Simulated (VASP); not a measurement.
# A VASP study of GdY (LDA): structure first, properties next

Aim: relax GdY, then compute properties on the relaxed cell. The steps: relaxing cell and atoms (LDA), second relaxation, density, ELF and potential (LDA), band structure (LDA), density of states (LDA), band structure (LDA + SOC), elastic tensor by finite strains (LDA) and independent-particle dielectric function (LDA). The cell is invented: it takes the structure of COD entry 1537612, YSb (space group 225 there), with some of its atoms replaced by other elements, volume scaled by an estimate. It may not be a known or stable phase.

Calculated with VASP 6.6.1; LDA, spin-polarised from a ferromagnetic start (one magnetic atom a cell); plane waves and PAW (Gd, Y_sv), in the first sound run; inputs show where later runs differ.

This is a report of a sequence of runs, with most program output left out.

### Step 1. The starting structure

Before any relaxation, the start is as follows. It takes space group Fm-3m (No. 225, cubic). The conventional cell has a = 5.831 Å, b = 5.831 Å, c = 5.831 Å, α = 90.00°, β = 90.00°, γ = 90.00°. Nearest to Gd lie 6 Y at 2.92 Å. Y has 6 Gd at 2.92 Å nearest. It derives from YSb. it takes the structure of COD entry 1537612, YSb (space group 225 there), with some of its atoms replaced by other elements, volume scaled by an estimate. Farther neighbours are not listed.

Coordinates:

```
Gd Y
1.0
     0.00000    2.91532    2.91532
     2.91532    0.00000    2.91532
     2.91532    2.91532    0.00000
Gd Y
1 1
Direct
  0.00000 0.00000 0.00000
  0.50000 0.50000 0.50000
```

### Step 2. Relaxing cell and atoms (LDA)

The start need not lie at this functional's minimum. ISIF = 3 frees volume, shape and positions, and EDIFFG sets the threshold on forces and stress at which the search stops. LDA, the lowest rung, knows the local density alone.

INCAR

```
SYSTEM = GdY
PREC = Accurate
ENCUT = 450
EDIFF = 1E-06
NELM = 100
ISMEAR = 1
SIGMA = 0.2
LREAL = .FALSE.
ALGO = Normal
GGA = CA
ISPIN = 2
MAGMOM = 7 0
LMAXMIX = 6
LORBIT = 11
LWAVE = .FALSE.
LCHARG = .FALSE.
IBRION = 2
NSW = 60
ISIF = 3
EDIFFG = -0.01
```

POSCAR

```
GdY
1.0
    0.0000000000      2.9153210000      2.9153210000
    2.9153210000      0.0000000000      2.9153210000
    2.9153210000      2.9153210000      0.0000000000
Gd Y
1 1
Direct
    0.0000000000      0.0000000000      0.0000000000
    0.5000000000      0.5000000000      0.5000000000
```

KPOINTS

```
Automatic mesh
0
Gamma
6 6 6
0 0 0
```

PAW data sets: Gd and Y_sv (PBE family, release 64).

Run with:

```sh
mpirun -np 1 vasp_std
```

Elapsed: 5.8 min, on 1 MPI rank of AMD EPYC 7R43, shared host; peak memory 0.17 GiB.

The cell holds one magnetic atom, so no antiferromagnetic order fits into it. The k-mesh is coarse for a metal. Without U or exact exchange the f electrons of Gd come out too delocalised, which can shrink the cell and pin f bands at the Fermi level. The PAW data sets were made with PBE, a small mismatch for LDA. After so large a change of volume the plane waves of the start cell no longer fit, so the final stress carries a basis-set error. The run keeps the 48 symmetry operations of its start, so it cannot find a distortion of lower symmetry.

The steps of the relaxation:

```csv
step,energy less that of the first step (eV),largest force (eV/Å),pressure (GPa),volume (Å³)
1,0.0000,0.0000,8.72,49.56
2,-0.2307,0.0000,-0.04,59.87
```

```csv
"conventional cell, symmetrised",before,after,change
a (Å),5.831,6.210,+6.5 %
b (Å),5.831,6.210,+6.5 %
c (Å),5.831,6.210,+6.5 %
volume (Å³/atom),24.78,29.93,+20.8 %
```

The relaxed structure:

```xyz
2
Lattice="0.0000 3.1049 3.1049 3.1049 0.0000 3.1049 3.1049 3.1049 0.0000" Properties=species:S:1:pos:R:3 pbc="T T T"
Gd    0.0000    0.0000    0.0000
Y     3.1049    3.1049    3.1049
```

Numbers from this step:

```yaml
electrons: 29
bands: 22
irreducible_k_points: 16
symmetry_operations: 48
free_energy_toten: -17.25 eV
energy_at_zero_smearing: -17.25 eV
fermi_energy: 3.117 eV
pressure: -0.04255 GPa
moment_of_the_cell_from_the_last_line_of_the_log: -7.739 μB
metallic: yes
scf_cycles_over_all_ionic_steps: 81
```

Spin moment in the PAW sphere by atom:

```csv
atom,spin moment in the PAW sphere (μB)
Gd1,-6.96
Y2,-0.30
```

It ends with forces that vanish by symmetry and a pressure of -0.04 GPa.

### Step 3. Second relaxation

A relaxation keeps the plane waves of the cell it began with, so it is repeated from the new cell, on a basis made for it.

INCAR is that of step 2.

POSCAR

```
GdY
1.0
    0.0000000000      3.1049349179      3.1049349179
    3.1049349179      0.0000000000      3.1049349179
    3.1049349179      3.1049349179      0.0000000000
Gd Y
1 1
Direct
    0.0000000000      0.0000000000      0.0000000000
    0.5000000000      0.5000000000      0.5000000000
```

KPOINTS is that of step 2.

Run with:

```sh
mpirun -np 1 vasp_std
```

It took 7.1 min on 1 MPI rank; peak memory 0.17 GiB.

Little changed from the start: no atom moved by 0.005 Å and no cell edge by 0.1 %.

This step gave:

- free energy (TOTEN): -17.27 eV
- energy at zero smearing: -17.28 eV
- Fermi energy: 3.120 eV
- pressure: -0.02592 GPa
- moment of the cell, from the last line of the log: 7.730 μB
- SCF cycles over all ionic steps: 105

Spin moment in the PAW sphere by atom:

```csv
atom,spin moment in the PAW sphere (μB)
Gd1,6.96
Y2,0.30
```

It ends with forces that vanish by symmetry and a pressure of -0.03 GPa. The volume moved by only 0.05 %, so the volume is settled.

### Step 4. Density, ELF and potential (LDA)

The relaxed cell gets a fresh self-consistent run, on a basis set for its own volume, to fix the density and to check the remaining stress.

INCAR, as its differences from that of step 3:

```diff
@@ -15,6 +15,5 @@
 LWAVE = .FALSE.
-LCHARG = .FALSE.
-IBRION = 2
-NSW = 60
-ISIF = 3
-EDIFFG = -0.01
+LCHARG = .TRUE.
+ISIF = 2
+LELF = .TRUE.
+LVHAR = .TRUE.
```

POSCAR

```
GdY
1.0
    0.0000000000      3.1044636274      3.1044636274
    3.1044636274      0.0000000000      3.1044636274
    3.1044636274      3.1044636274      0.0000000000
Gd Y
1 1
Direct
    0.0000000000      0.0000000000      0.0000000000
    0.5000000000      0.5000000000      0.5000000000
```

KPOINTS is that of step 3.

Run with:

```sh
mpirun -np 1 vasp_std
```

Elapsed: 2 min, on 1 MPI rank; peak memory 0.16 GiB.

With spin, VASP writes an ELF for each channel.

This step gave:

| Item | Value |
| --- | --- |
| SCF cycles | 32 |
| pressure | -0.02340 GPa |
| moment of the cell, from the last line of the log | 7.732 μB |

Valence electrons inside each PAW sphere by angular momentum. Sphere charges, by row:

```csv
atom,s (e),p (e),d (e),f (e),tot (e)
Gd1,2.076,5.501,0.722,7.025,15.32
Y2,2.294,6.156,1.239,0.015,9.704
```

Spin density in the ac plane of the conventional cell at fractional y = 0.000, with atoms of Gd and Y within 0.2 Å of it.

Values in e/Å³, 9 rows by 16 columns, each cell a mean:
```
 6  2  0  0  0  0  0  0  0  0  0  0  0  0  1  4
 0  0  0  0  0  0  0  0  0  0  0  0  0  0  0  0
 0  0  0  0  0  0  0  0  0  0  0  0  0  0  0  0
 0  0  0  0  0  0  0  2  3  1  0  0  0  0  0  0
 0  0  0  0  0  0  2  8 10  4  0  0  0  0  0  0
 0  0  0  0  0  0  0  1  1  0  0  0  0  0  0  0
 0  0  0  0  0  0  0  0  0  0  0  0  0  0  0  0
 0  0  0  0  0  0  0  0  0  0  0  0  0  0  0  0
 8  3  0  0  0  0  0  0  0  0  0  0  0  0  1  6
```
Columns run along a (6.2 Å), rows up along c (6.2 Å), edges of the conventional cell, whose origin can differ from the input's. Atoms in or near the plane, at fractional coordinates: Gd at (0.00, 0.00), Gd at (0.50, 0.50), Y at (0.50, 0.00), Y at (0.00, 0.50).

ELF of up spins in the ac plane of the conventional cell at fractional y = 0.000, with atoms of Gd and Y within 0.2 Å of it. It is the smooth field of the valence electrons, not physical close to the nuclei.

Ten even steps from '_' (0.17) to '@' (0.80), each cell a mean:
```
%%@@**..__..++%%@@@@##--__..==%%@@
@@##--______::**####==______..++%%
==::____..____::----____....__..==
..____::--::__________..----..__..
______::--::____....__..----..____
--..____..____::====..__....____--
##++::______--##@@%%++..______==##
@@%%++..__::**@@%%@@%%==..__--##@@
@@%%++..__::##@@**%%@@==..__--##@@
%%##==____..++%%@@@@##::____::**%%
**==____..__..++##**--________::++
..____..::..__..::::____::::____..
____..::==::..________..----..____
::..__..::..____....____::::____..
##++..__..____==++++::________--**
@@%%++..____==##%%%%++..____::##@@
**@@##::__..**%%@@@@##--__..==@@%%
```
Columns run along a (6.2 Å), rows up along c (6.2 Å), edges of the conventional cell, whose origin can differ from the input's. Atoms in or near the plane, at fractional coordinates: Gd at (0.00, 0.00), Gd at (0.50, 0.50), Y at (0.50, 0.00), Y at (0.00, 0.50).

Valence density in the ac plane of the conventional cell at fractional y = 0.000, with atoms of Gd and Y within 0.2 Å of it. It is the smooth field of the valence electrons, not physical close to the nuclei.

Ten even steps from '_' (0 e/Å³) to '@' (13 e/Å³), each cell a mean:
```
%%==..________::--::..________::##
--..__________......__________..::
__________________________________
__________________________________
__________________________________
__________________________________
..____________..--::____________..
--::________..==%%**::________..::
--::________..**@@%%--________..--
::..__________--**==..________..::
________________....______________
__________________________________
__________________________________
__________________________________
..______________________________..
++--__________..::::__________..==
@@++..________::----..________--%%
```
Columns run along a (6.2 Å), rows up along c (6.2 Å), edges of the conventional cell, whose origin can differ from the input's. Atoms in or near the plane, at fractional coordinates: Gd at (0.00, 0.00), Gd at (0.50, 0.50), Y at (0.50, 0.00), Y at (0.00, 0.50).

In this run the pressure is -0.02 GPa, small enough to go on.

### Step 5. Band structure (LDA)

This step: LDA, spin-polarised from a ferromagnetic start; plane waves and PAW (Gd, Y_sv); invented cell (VASP 6.6.1).

The mesh alone shows little of the dispersion and can miss band extrema, so KPOINTS_OPT adds a path through the symmetry points after the self-consistent cycle.

INCAR

```
SYSTEM = GdY
PREC = Accurate
ENCUT = 450
EDIFF = 1E-06
NELM = 100
ISMEAR = 1
SIGMA = 0.2
LREAL = .FALSE.
ALGO = Normal
GGA = CA
ISPIN = 2
MAGMOM = 6.958 0.299
LMAXMIX = 6
LORBIT = 11
LWAVE = .FALSE.
LCHARG = .FALSE.
```

POSCAR is that of step 4.

KPOINTS is that of step 4.

KPOINTS_OPT

```
Line mode
16
Line-mode
Reciprocal
  0.00000000   0.00000000   0.00000000 GAMMA
  0.50000000   0.00000000   0.50000000 X

  0.50000000   0.00000000   0.50000000 X
  0.50000000   0.25000000   0.75000000 W

  0.50000000   0.25000000   0.75000000 W
  0.37500000   0.37500000   0.75000000 K

  0.37500000   0.37500000   0.75000000 K
  0.00000000   0.00000000   0.00000000 GAMMA

  0.00000000   0.00000000   0.00000000 GAMMA
  0.50000000   0.50000000   0.50000000 L

  0.50000000   0.50000000   0.50000000 L
  0.62500000   0.25000000   0.62500000 U

  0.62500000   0.25000000   0.62500000 U
  0.50000000   0.25000000   0.75000000 W

  0.50000000   0.25000000   0.75000000 W
  0.50000000   0.50000000   0.50000000 L

  0.50000000   0.50000000   0.50000000 L
  0.37500000   0.37500000   0.75000000 K

  0.62500000   0.25000000   0.62500000 U
  0.50000000   0.00000000   0.50000000 X
```

Run with:

```sh
mpirun -np 1 vasp_std
```

Elapsed: 8.7 min, on 1 MPI rank; peak memory 0.19 GiB.

Spin-orbit coupling is off here; with elements this heavy it splits and shifts levels by tenths of an eV or more.

Numbers from this step:

```yaml
scf_cycles: 28
fermi_energy: 3.121 eV
pressure: -0.06223 GPa
moment_of_the_cell_from_the_last_line_of_the_log: 7.731 μB
```

Spin up. Electronic bands along the path, in eV, zero at the Fermi level; # counts the bands kept:

```csv
point,#8,#9,#10,#11,#12
Γ,-4.36,-1.19,-1.19,-1.11,-1.11
0.47 of the way,-3.61,-1.86,-0.84,0.04,0.20
X,-2.55,-1.91,-0.35,-0.01,0.62
0.47 of the way,-2.25,-1.54,-0.20,0.00,0.01
W,-1.28,-1.28,-0.87,-0.68,1.36
0.47 of the way,-1.75,-0.98,-0.72,-0.50,0.74
K,-1.96,-1.00,-0.40,-0.34,0.38
0.47 of the way,-3.05,-1.29,-0.40,-0.08,0.42
Γ,-4.36,-1.19,-1.19,-1.11,-1.11
0.47 of the way,-3.76,-1.19,-0.53,-0.53,-0.41
L,-1.75,-1.39,0.94,0.94,1.33
0.53 of the way,-1.65,-1.30,-0.07,0.50,0.84
U,-1.96,-1.00,-0.40,-0.34,0.38
0.53 of the way,-1.75,-0.98,-0.72,-0.50,0.74
W,-1.28,-1.28,-0.87,-0.68,1.36
0.47 of the way,-1.53,-1.37,-0.19,0.03,1.41
L,-1.75,-1.39,0.94,0.94,1.33
0.47 of the way,-1.65,-1.34,0.07,0.66,0.85
K,-1.96,-1.00,-0.40,-0.34,0.38
jump to U,-1.96,-1.00,-0.40,-0.34,0.38
0.47 of the way,-2.36,-1.64,-0.14,-0.14,0.23
X,-2.55,-1.91,-0.35,-0.01,0.62
```

Of the projections kept (Gd, Y), the largest for each band there; the rest of the weight can lie on other orbitals:

```csv
point,#8,#9,#10,#11,#12
Γ,Gd 1.00,Y 0.62,Y 0.62,Y 0.61,Y 0.61
X,Y 0.62,Y 0.63,Y 0.61,Y 0.64,Y 0.77
W,Y 0.62,Y 0.62,Gd 0.50,Y 0.77,Gd 0.57
K,Y 0.62,Y 0.60,Y 0.67,Y 0.66,Y 0.60
Γ,Gd 1.00,Y 0.62,Y 0.62,Y 0.61,Y 0.61
L,Y 0.59,Y 0.79,Gd 0.65,Gd 0.65,Y 0.91
```

Spin down. The electronic bands at the labelled points (eV, zero at the Fermi level; # counts the bands kept):

```csv
point,#1,#2,#3,#4,#5,#6,#7
Γ,-4.31,-0.66,-0.66,-0.66,-0.54,-0.54,0.35
0.47 of the way,-3.16,-1.49,-0.21,0.15,0.15,0.29,0.44
X,-2.17,-1.36,0.27,0.36,0.38,0.39,0.39
0.47 of the way,-1.89,-0.99,0.06,0.28,0.34,0.37,0.39
W,-0.97,-0.97,-0.23,-0.20,0.32,0.38,0.38
0.47 of the way,-1.41,-0.47,-0.43,0.01,0.32,0.36,0.39
K,-1.61,-0.49,-0.15,0.09,0.32,0.33,0.41
0.47 of the way,-2.60,-0.98,-0.03,0.07,0.24,0.27,0.45
Γ,-4.31,-0.66,-0.66,-0.66,-0.54,-0.54,0.35
0.47 of the way,-3.33,-0.85,-0.18,-0.18,0.00,0.00,0.40
L,-1.29,-1.06,0.17,0.17,0.30,0.30,0.31
0.53 of the way,-1.26,-0.93,0.08,0.24,0.24,0.31,0.39
U,-1.61,-0.49,-0.15,0.09,0.32,0.33,0.41
0.53 of the way,-1.41,-0.47,-0.43,0.01,0.32,0.36,0.39
W,-0.97,-0.97,-0.23,-0.20,0.32,0.38,0.38
0.47 of the way,-1.15,-1.01,0.03,0.15,0.29,0.31,0.41
L,-1.29,-1.06,0.17,0.17,0.30,0.30,0.31
0.47 of the way,-1.25,-0.98,0.10,0.22,0.26,0.30,0.37
K,-1.61,-0.49,-0.15,0.09,0.32,0.33,0.41
jump to U,-1.61,-0.49,-0.15,0.09,0.32,0.33,0.41
0.47 of the way,-1.99,-1.10,0.17,0.32,0.33,0.37,0.40
X,-2.17,-1.36,0.27,0.36,0.38,0.39,0.39
```

Of the projections kept (Gd, Y), the largest for each band there; the rest of the weight can lie on other orbitals:

```csv
point,#1,#2,#3,#4,#5,#6,#7
Γ,Y 0.73,Y 0.67,Y 0.67,Y 0.67,Y 0.67,Y 0.67,Gd 1.00
X,Y 0.67,Y 0.69,Gd 0.95,Y 0.67,Gd 1.00,Gd 0.99,Gd 0.99
W,Y 0.62,Y 0.62,Y 0.66,Y 0.55,Gd 0.94,Gd 0.99,Gd 0.99
K,Y 0.66,Y 0.63,Gd 0.60,Gd 0.58,Gd 0.91,Gd 0.97,Gd 0.99
Γ,Y 0.73,Y 0.67,Y 0.67,Y 0.67,Y 0.67,Y 0.67,Gd 1.00
L,Y 0.64,Y 0.74,Gd 0.90,Gd 0.90,Gd 0.94,Gd 0.94,Gd 0.95
```

There is no gap at this level.

### Step 6. Density of states (LDA)

A density of states needs more k-points than a total energy; ISMEAR = -5 takes tetrahedra, and LORBIT projects the states on the PAW spheres. The mesh is finer than in the run before.

INCAR, as its differences from that of step 5:

```diff
@@ -5,3 +5,3 @@
 NELM = 100
-ISMEAR = 1
+ISMEAR = -5
 SIGMA = 0.2
@@ -16 +16,2 @@
 LCHARG = .FALSE.
+NEDOS = 2001
```

POSCAR is that of step 5.

KPOINTS

```
Automatic mesh
0
Gamma
8 8 8
0 0 0
```

Run with:

```sh
mpirun -np 1 vasp_std
```

Elapsed: 3.1 min, on 1 MPI rank; peak memory 0.18 GiB.

With tetrahedra the forces and stress of a metal are not exact derivatives of the energy.

Numbers from this step:

| Property | Result |
| --- | --- |
| SCF cycles | 25 |
| irreducible k-points | 29 |
| Fermi energy | 3.128 eV |
| pressure | -0.03568 GPa |
| moment of the cell, from the last line of the log | 7.877 μB |
| DOS at the Fermi level | 4.950 states/eV/cell |

Spin moment in the PAW sphere by atom:

```csv
atom,spin moment in the PAW sphere (μB)
Gd1,6.99
Y2,0.35
```

The density of states has structure finer than the step of the table below, so its rows give means over 0.25 eV, whole bins alone (the curve runs from -3.95 to 1.69 eV). Peaks (eV: height): total down 0.201: 9.96, 0.342: 19.6, 0.482: 26.6; total up -1.789: 1.73, -1.313: 3.11, -0.275: 2.89, 0.454: 2.39; Gd f up -1.789: 0.0093, -1.313: 0.0192, 0.454: 0.0127; Gd f down 0.342: 17.2, 0.482: 25.3.

States under -3.9 eV and over 1.7 eV are left out, among them most of the Gd f (centred near -4.4 eV) states; flat bands give spikes narrower than the energy grid, so sums over such rows miss the true count of states. The density of states by energy, zero at the Fermi level; means over each step; values in states/eV/cell:

```csv
energy (eV),total down,total up,Gd f up,Gd f down
-3.75,0.0744,0.133,0.00984,0
-3.50,0.103,0.157,5.6e-4,0
-3.25,0.130,0.186,5.0e-4,0
-3.00,0.156,0.227,5.3e-4,0
-2.75,0.185,0.276,6.7e-4,0
-2.50,0.227,0.423,0.00130,2.9e-4
-2.25,0.282,0.660,0.00253,7.7e-4
-2.00,0.517,1.17,0.00544,0.00223
-1.75,0.754,1.50,0.00812,0.00613
-1.50,1.38,1.44,0.00912,0.0182
-1.25,1.48,1.57,0.00946,0.0310
-1.00,2.05,0.354,9.8e-4,0.0777
-0.75,0.610,0.586,0.00159,0.0264
-0.50,0.203,1.53,0.00542,0.00960
-0.25,0.836,2.37,0.00932,0.144
0.00,3.60,1.77,0.00873,1.49
0.25,10.5,1.85,0.00979,7.88
0.50,13.0,2.09,0.0115,11.8
0.75,3.36,1.45,0.00897,1.77
1.00,2.40,1.19,0.00802,0.769
1.25,2.44,0.736,0.00504,0.528
1.50,1.55,0.566,0.00442,0.265
```

The finer mesh and the other smearing move the Fermi level by +0.01 eV from the 6×6×6 run, a small shift, which tests the Fermi level alone.

[end of part 1 of 2]

[Lines on the potential files, build, host, timing and source positions are cut from VASP's logs without a mark.]

[Logs are printed without paths, hosts, clocks, repeated set-up lines and the standing remarks that a program may print on its own settings, such as how far it seeks lower states.]

[Hosts, paths, dates, database ids (printed as entryN), source tags and the programs' standing remarks are cut or masked in the printed files.]

[A measured line is paired with the nearest computed mode of its activity, which favours agreement.]

[In band tables of VASP the shares of atoms and orbitals are scaled to a sum of 1 inside the atoms' spheres.]
